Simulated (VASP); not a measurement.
# NaSO3 (Pm-3m) in VASP: a series of runs, part 2 of 2

VASP 6.6.1. Earlier steps stand in the parts before.

### 4 Single point, PBEsol

File INCAR:

```
PREC = Accurate
ENCUT = 520
EDIFF = 1E-6
ISMEAR = -1
SIGMA = 0.05
LREAL = F
LASPH = T
NELM = 80
ALGO = Normal
ISIF = 2
LWAVE = F
LCHARG = F
GGA = PS
NBANDS = 24
```

File KPOINTS:

```
Automatic mesh
0
Gamma
  7 7 7
```

File POSCAR:

```
NaSO3
1.0
    3.5812670647      0.0000000000      0.0000000000
    0.0000000000      3.5812670647      0.0000000000
    0.0000000000      0.0000000000      3.5812670647
Na S O
1 1 3
Direct
    0.0000000000      0.0000000000      0.0000000000
    0.5000000000      0.5000000000      0.5000000000
    0.5000000000      0.5000000000      0.0000000000
    0.0000000000      0.5000000000      0.5000000000
    0.5000000000      0.0000000000      0.5000000000
```

Potentials or basis: VASP PAW PBE potentials, release 64 (Na_pv, S, O).

Launch:

```
cat potpaw_PBE.64/Na_pv/POTCAR potpaw_PBE.64/S/POTCAR potpaw_PBE.64/O/POTCAR > POTCAR
mpirun -np 1 vasp_std > vasp.out
```

OUTCAR:

```text
PREC = Accurate
   ENCUT = 520
   EDIFF = 1E-6
   ISMEAR = -1
   LREAL = F
   LASPH = T
   NELM = 80
   ISIF = 2
   GGA = PS

 ion  position               nearest neighbor table
   1  0.000  0.000  0.000-
   2  0.500  0.500  0.500-   3 1.79   4 1.79   5 1.79   3 1.79   5 1.79   4 1.79
   3  0.500  0.500  0.000-   2 1.79   2 1.79
   4  0.000  0.500  0.500-   2 1.79   2 1.79
   5  0.500  0.000  0.500-   2 1.79   2 1.79

  LATTYP: Found a simple cubic cell.
 ALAT       =     3.5812670647

  Lattice vectors:

 A1 = (   3.5812670647,   0.0000000000,   0.0000000000)
 A2 = (   0.0000000000,   3.5812670647,   0.0000000000)
 A3 = (   0.0000000000,   0.0000000000,   3.5812670647)

Analysis of symmetry for initial positions (statically):
=====================================================================
 Subroutine PRICEL returns:
 Original cell was already a primitive cell.

 Routine SETGRP: Setting up the symmetry group for a
 simple cubic supercell.

 Subroutine GETGRP returns: Found 48 space group operations
 (whereof 48 operations were pure point group operations)
 out of a pool of 48 trial point group operations.

The static configuration has the point symmetry O_h .

Analysis of symmetry for dynamics (positions and initial velocities):
=====================================================================
 Subroutine PRICEL returns:
 Original cell was already a primitive cell.

 Routine SETGRP: Setting up the symmetry group for a
 simple cubic supercell.

 Subroutine GETGRP returns: Found 48 space group operations
 (whereof 48 operations were pure point group operations)
 out of a pool of 48 trial point group operations.

The dynamic configuration has the point symmetry O_h .

 Subroutine INISYM returns: Found 48 space group operations
 (whereof 48 operations are pure point group operations),
 and found     1 'primitive' translations

[... 116 lines left out ...]
  volume/ion in A,a.u.               =       9.19        61.99
  Fermi-wavevector in a.u.,A,eV,Ry     =   1.436014  2.713673 28.057068  2.062136
  Thomas-Fermi vector in A             =   2.555249
   LORBIT       =      0    0 simple, 1 ext, 2 COOP (PROOUT), +10 PAW based schemes
   GGA     = PS    functional components
   LHFCALC =     F    Hartree Fock is set to
   AEXX    =    0.0000 exact exchange contribution
   IVDW    =     0    specifies the selected vdW correction
   LEPSILON=     F    determine dielectric tensor
   LRPA    =     F    only Hartree local field effects (RPA)
 non-spin polarized calculation
  energy-cutoff  :      520.00
  volume of cell :       45.93
 maximum number of plane-waves:      1259
 NGX is ok and might be reduce to    28
   NGX = 13   NGY = 13   NGZ = 13

 number of electron      31.0000025 magnetization

 Free energy of the ion-electron system (eV)
  ---------------------------------------------------
  ext. energy  EPLUGINS =         0.00000000
  ---------------------------------------------------
  free energy    TOTEN  =       -25.01286521 eV

  energy without entropy =      -25.00664110  energy(sigma->0) =      -25.00975315

 E-fermi :   5.1064     XC(G=0): -11.5957

 val. band max:        5.0474996953   @ k =   0.4286   0.1429   0.1429
 cond. band min:       5.4651532541   @ k =   0.4286   0.2857   0.1429
 fundamental gap:      0.4176535588
 Fermi energy:         5.1064363784

 k-point     1 :       0.0000    0.0000    0.0000
  band No.  band energies     occupation
      1     -17.7280      2.00000
      2     -16.2829      2.00000
      3     -16.2829      2.00000
      4     -16.2829      2.00000
      5     -12.2682      2.00000
      6     -12.2682      2.00000
[... 529 lines left out ...]
     23      19.4935      0.00000
     24      21.1533      0.00000

------------------------ aborting loop because EDIFF is reached ----------------------------------------

  FORCE on cell =-STRESS in cart. coord.  units (eV):
  Direction    XX          YY          ZZ          XY          YZ          ZX
  --------------------------------------------------------------------------------------
  -------------------------------------------------------------------------------------
  Total       -0.0131616     -0.0131616     -0.0131616      0.0000000      0.0000000     -0.0000000
  in kB       -0.4591033     -0.4591033     -0.4591033      0.0000000      0.0000000     -0.0000000
  external PRESSURE =      -0.4591033 kB  Pullay stress =       0.0000000 kB

 VOLUME and BASIS-vectors are now :
 -----------------------------------------------------------------------------
  energy-cutoff  :      520.00
  volume of cell :       45.93
      direct lattice vectors                 reciprocal lattice vectors
     3.581267065  0.000000000  0.000000000     0.279230781  0.000000000  0.000000000
     0.000000000  3.581267065  0.000000000     0.000000000  0.279230781  0.000000000
     0.000000000  0.000000000  3.581267065     0.000000000  0.000000000  0.279230781

 POSITION                                       TOTAL-FORCE (eV/Angst)
 -----------------------------------------------------------------------------------
      0.00000      0.00000      0.00000         0.000000      0.000000      0.000000
      1.79063      1.79063      1.79063         0.000000      0.000000      0.000000
      1.79063      1.79063      0.00000         0.000000      0.000000      0.000000
      0.00000      1.79063      1.79063         0.000000      0.000000      0.000000
      1.79063      0.00000      1.79063         0.000000      0.000000      0.000000
 -----------------------------------------------------------------------------------
    total drift:                                0.000000      0.000000      0.000000

  FREE ENERGIE OF THE ION-ELECTRON SYSTEM (eV)
  ---------------------------------------------------
  free  energy   TOTEN  =       -25.0128652066 eV

  energy  without entropy=      -25.0066410966  energy(sigma->0) =      -25.00975315
```

OSZICAR:

```text
N       E                     dE             d eps       ncg     rms          rms(c)
DAV:   1     0.264021736927E+03    0.26402E+03   -0.15839E+04   992   0.146E+03
DAV:   2    -0.897854005064E+01   -0.27300E+03   -0.25115E+03  1128   0.404E+02
DAV:   3    -0.288808778018E+02   -0.19902E+02   -0.19191E+02  1208   0.102E+02
DAV:   4    -0.292462069123E+02   -0.36533E+00   -0.36460E+00  1088   0.144E+01
DAV:   5    -0.292526821981E+02   -0.64753E-02   -0.64722E-02  1216   0.189E+00    0.348E+01
DAV:   6    -0.250829365554E+02    0.41697E+01   -0.86241E+00  1192   0.261E+01    0.183E+01
DAV:   7    -0.250290598667E+02    0.53877E-01   -0.83233E-01  1256   0.590E+00    0.164E+01
DAV:   8    -0.250247628563E+02    0.42970E-02   -0.16303E-01  1248   0.289E+00    0.120E+00
DAV:   9    -0.250130600068E+02    0.11703E-01   -0.34932E-02  1192   0.152E+00    0.244E+00
DAV:  10    -0.250128703404E+02    0.18967E-03   -0.22607E-03  1272   0.355E-01    0.417E-01
DAV:  11    -0.250128619805E+02    0.83599E-05   -0.26617E-04  1176   0.118E-01    0.368E-01
DAV:  12    -0.250128652008E+02   -0.32202E-05   -0.11728E-05  1288   0.404E-02    0.875E-02
DAV:  13    -0.250128652066E+02   -0.58785E-08   -0.24045E-06   992   0.140E-02
   1 F= -.25012865E+02 E0= -.25009753E+02  d E =-.622411E-02
```

stdout:

```text
POSCAR found type information on POSCAR NaS O
 POSCAR found :  3 types and       5 ions
 scaLAPACK will be used
 -----------------------------------------------------------------------------
|                                                                             |
|                                                                             |
|     You enforced a specific xc type in the INCAR file but a different       |
|     I HOPE YOU KNOW WHAT YOU ARE DOING!                                     |
|                                                                             |
 -----------------------------------------------------------------------------

 LDA part: xc-table for (Slater+PW92), standard interpolation
 POSCAR, INCAR and KPOINTS ok, starting setup
 FFT: planning ... GRIDC
 FFT: planning ... GRID_SOFT
 FFT: planning ... GRID
 WAVECAR not read
 entering main loop
```

It took 30 s on 1 thread of AMD EPYC 7R43 (Zen 3), shared host; peak memory 0.12 GiB.

Results:

| Item | Value |
| --- | --- |
| Free energy | -25.0129 eV |
| Pressure | 0.0 GPa |
| Band gap on the k mesh | zero (an odd number of electrons rules out a gap without spin polarisation) |

Caveat: the PAW data sets were made with another functional, which shifts forces and pressure a little; an odd number of electrons without spin polarisation forces a metal; a magnetic or distorted state may lie lower.

### 5 Single point, PBEsol

This run uses another cell than the first one, of 9.28 Å³/atom.

File INCAR:

```
ALGO = Normal
EDIFF = 1E-6
ENCUT = 520
GGA = PS
ISIF = 2
ISMEAR = -1
LASPH = True
LCHARG = False
LREAL = False
LWAVE = False
NBANDS = 24
NELM = 80
PREC = Accurate
SIGMA = 0.05
```

File KPOINTS:

```
k-points
0
Gamma
  7 7 7
```

POSCAR, as its differences from that of step 4:

```diff
@@ -2,5 +2,5 @@
 1.0
-    3.5812670647      0.0000000000      0.0000000000
-    0.0000000000      3.5812670647      0.0000000000
-    0.0000000000      0.0000000000      3.5812670647
+    3.5931650493      0.0000000000      0.0000000000
+    0.0000000000      3.5931650493      0.0000000000
+    0.0000000000      0.0000000000      3.5931650493
 Na S O
```

Launch:

```
cat potpaw_PBE.64/Na_pv/POTCAR potpaw_PBE.64/S/POTCAR potpaw_PBE.64/O/POTCAR > POTCAR
mpirun -np 1 vasp_std > vasp.out
```

Run time: 34 s. Hardware: 1 thread of AMD EPYC 7R43 (Zen 3), shared host; peak memory 0.12 GiB.

Results (log left out):

```yaml
Free_energy: -25.0116 eV
Pressure: -1.5 GPa
Band_gap_on_the_k_mesh: zero (an odd number of electrons rules out a gap without spin polarisation)
```

Levels at points of the mesh, in eV from the Fermi level:
```csv
k point,band 13,band 14,band 15,band 16,band 17,band 18,band 19,band 20
"(0.00, 0.00, 0.00)",-1.60,-1.55,-1.55,-1.55,6.57,9.94,9.94,9.94
```

Caveat: the PAW data sets were made with another functional, which shifts forces and pressure a little; an odd number of electrons without spin polarisation forces a metal; a magnetic or distorted state may lie lower.

### 6 Summary

| cell | gap on the mesh (eV) | pressure (GPa) |
| --- | --- | --- |
| a = 3.581 Å, 5 atoms | none | 0.0 |
| a = 3.569 Å, 5 atoms | none | 1.5 |
| a = 3.593 Å, 5 atoms | none | -1.5 |

Alike in all rows: task single point; level PBEsol; potentials or basis VASP PAW PBE potentials, release 64 (Na_pv, S, O); no spin polarisation; k mesh 7 × 7 × 7; cutoff (eV) 520; smearing fermi-dirac 0.05 eV.

Caveats: the PAW data sets were made with another functional, which shifts forces and pressure a little; an odd number of electrons without spin polarisation forces a metal; a magnetic or distorted state may lie lower.

Absolute energies hang on the potentials; compare differences alone.
